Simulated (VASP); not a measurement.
A VASP calculation is set up with these files.

INCAR:
```
SYSTEM = PtS2
PREC = Accurate
ENCUT = 400
EDIFF = 1E-6
NELM = 100
ALGO = Normal
LREAL = .FALSE.
LASPH = .TRUE.
ISMEAR = 0
SIGMA = 0.05
GGA = PE
LMAXMIX = 6
LWAVE = .FALSE.
LCHARG = .FALSE.
ISIF = 2
IBRION = 2
NSW = 0
EDIFFG = -0.01
```

**KPOINTS**
```
Automatic mesh
0
Gamma
5 5 4
0 0 0
```

**POSCAR**
```
PtS2
1
    1.8054000000    -3.1270450000     0.0000000000
    1.8054000000     3.1270450000     0.0000000000
    0.0000000000     0.0000000000     5.1408000000
Pt S
1 2
Direct
  0.0252388642   0.0412284007   0.0000000000
  0.3333330000   0.6666670000   0.2300000000
  0.6666670000   0.3333330000   0.7700000000
```

POTCAR, in this order: Pt S (PBE.64 set). Program: vasp_std.

What happens when VASP runs on this input?

There is a fault: NSW = 0, so the ions never move. The run ends without an error. Against the sound run, the energy per atom (σ→0) rises by 0.046 eV/atom; the pressure rises by 2.33 GPa; the largest force rises by 2.097 eV/Å.

File standard output:
```
 POSCAR found type information on POSCAR PtS
 POSCAR found :  2 types and       3 ions
 Reading from existing POTCAR
 Reading from existing POTCAR
 LDA part: xc-table for (Slater+PW92), standard interpolation
 POSCAR, INCAR and KPOINTS ok, starting setup
 WAVECAR not read
 entering main loop
       N       E                     dE             d eps       ncg     rms          rms(c)
DAV:   1     0.101066002863E+03    0.10107E+03   -0.90476E+03  1570   0.105E+03
DAV:   2    -0.122689505702E+02   -0.11333E+03   -0.11063E+03  2006   0.223E+02
DAV:   3    -0.166005745707E+02   -0.43316E+01   -0.43123E+01  1901   0.488E+01
DAV:   4    -0.166531491786E+02   -0.52575E-01   -0.52562E-01  2014   0.574E+00
DAV:   5    -0.166541459327E+02   -0.99675E-03   -0.99668E-03  1978   0.756E-01    0.182E+01
DAV:   6    -0.155514017794E+02    0.11027E+01   -0.82566E+00  1551   0.300E+01    0.123E+01
DAV:   7    -0.152991637272E+02    0.25224E+00   -0.14828E+00  1544   0.135E+01    0.585E+00
DAV:   8    -0.152845160925E+02    0.14648E-01   -0.10442E-01  1775   0.230E+00    0.134E+00
DAV:   9    -0.152785932261E+02    0.59229E-02   -0.16648E-02  1803   0.148E+00    0.271E-01
DAV:  10    -0.152788379952E+02   -0.24477E-03   -0.23132E-03  1831   0.348E-01    0.814E-02
DAV:  11    -0.152788918793E+02   -0.53884E-04   -0.73938E-05  2014   0.772E-02    0.462E-02
DAV:  12    -0.152788973280E+02   -0.54487E-05   -0.14005E-05  1852   0.352E-02    0.123E-02
DAV:  13    -0.152788988017E+02   -0.14737E-05   -0.21076E-06  1882   0.110E-02    0.373E-03
DAV:  14    -0.152788990673E+02   -0.26557E-06   -0.35910E-07  1248   0.513E-03
   1 F= -.15278899E+02 E0= -.15278899E+02  d E =-.346940E-11
```

### OUTCAR
```
------------------------ aborting loop because EDIFF is reached ----------------------------------------
  FORCE on cell =-STRESS in cart. coord.  units (eV):
  Direction    XX          YY          ZZ          XY          YZ          ZX
  --------------------------------------------------------------------------------------
  Total        0.7890030      0.5377454      1.1556542      0.1297381      0.2175955      0.2199278
  in kB       21.7781497     14.8429085     31.8984952      3.5810445      6.0060940      6.0704725
  external PRESSURE =      22.8398511 kB  Pullay stress =       0.0000000 kB
  volume of cell :       58.05
      direct lattice vectors                 reciprocal lattice vectors
     1.805400000 -3.127045000  0.000000000     0.276946937 -0.159895364  0.000000000
     1.805400000  3.127045000  0.000000000     0.276946937  0.159895364  0.000000000
     0.000000000  0.000000000  5.140800000     0.000000000  0.000000000  0.194522253
 POSITION                                       TOTAL-FORCE (eV/Angst)
 -----------------------------------------------------------------------------------
      0.12000      0.05000      0.00000        -1.942872     -0.809817     -0.031465
      1.80540      1.04235      1.18238         1.062869      0.495316      0.356533
      1.80540     -1.04235      3.95842         0.880003      0.314501     -0.325068
 -----------------------------------------------------------------------------------
    total drift:                                0.000011      0.000057      0.000003
  FREE ENERGIE OF THE ION-ELECTRON SYSTEM (eV)
  ---------------------------------------------------
  free  energy   TOTEN  =       -15.2788990673 eV

  energy  without entropy=      -15.2788990673  energy(sigma->0) =      -15.27889907
```
(Selected blocks of OUTCAR.)

To mend it, set NSW = 40.

The mended run (PBE GGA, plane waves, VASP's PBE PAW potentials (set 64)) converges, and its OSZICAR ends with
```
   7 F= -.15418046E+02 E0= -.15418046E+02  d E =-.102018E-03
```

The compound is PtS2 in the 1T layered structure. The cell was not relaxed at this level, atoms are displaced from their ideal sites.
